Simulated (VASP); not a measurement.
Computed with PBEsol GGA, VASP's PBE PAW potentials (set 64) (plane waves; VASP).

Input for VASP

File KPOINTS:
```
kpoints
0
G
 6 6 6
```

INCAR:
```
# general
SYSTEM  = VZr3N4
PREC    = Accurate
ENCUT   = 520   # plane-wave cut-off (eV)
LREAL   = .FALSE.   # projection in real space or not
LASPH   = .TRUE.

# electronic loop
EDIFF   = 1E-6
NELM    = 100
ALGO    = Normal
LMAXMIX = 4   # l cut-off of mixed one-centre charges

# smearing
ISMEAR  = 1   # Methfessel-Paxton
SIGMA   = 0.1   # width (eV)

# functional
GGA     = PS   # PBEsol

# ions
IBRION  = 2   # conjugate gradients
NSW     = 60
ISIF    = 3
EDIFFG  = -0.02   # ionic stop

# output
LWAVE   = .FALSE.
LCHARG  = .FALSE.
```

**POSCAR**
```
VZr3N4
1
    4.4700000000     0.0000000000     0.0000000000
    0.0000000000     4.4700000000     0.0000000000
    0.0000000000     0.0000000000     4.4700000000
Zr N V
3 4 1
Direct
  0.0000000000   0.0000000000   0.0000000000
  0.5000000000   0.5000000000   0.0000000000
  0.5000000000   0.0000000000   0.5000000000
  0.5000000000   0.5000000000   0.5000000000
  0.0000000000   0.0000000000   0.5000000000
  0.0000000000   0.5000000000   0.0000000000
  0.5000000000   0.0000000000   0.0000000000
  0.0000000000   0.5000000000   0.5000000000
```

POTCAR, in this order: Zr_sv N V_sv (PBE.64 set). Program: vasp_std.

Q: What will the output report for the number of irreducible k-points (NKPTS), number of bands (NBANDS), largest plane-wave count, number of space-group operations, FFT grid (NGX, NGY, NGZ)?

A: 
- number of irreducible k-points (NKPTS): 20
- number of bands (NBANDS): 41
- largest plane-wave count: 2469
- number of space-group operations: 48
- FFT grid (NGX, NGY, NGZ): 36 × 36 × 36

The structure was generated: VZr3N4 was put into an ordered model structure (Pm-3m), which need not be its known phase. This run relaxes it. Symmetry was kept, so distortions that lower it aren't found. The run is not spin-polarised, so no magnetic state was tried. The electron count is odd and the run is not spin-polarised, which forces a metal.
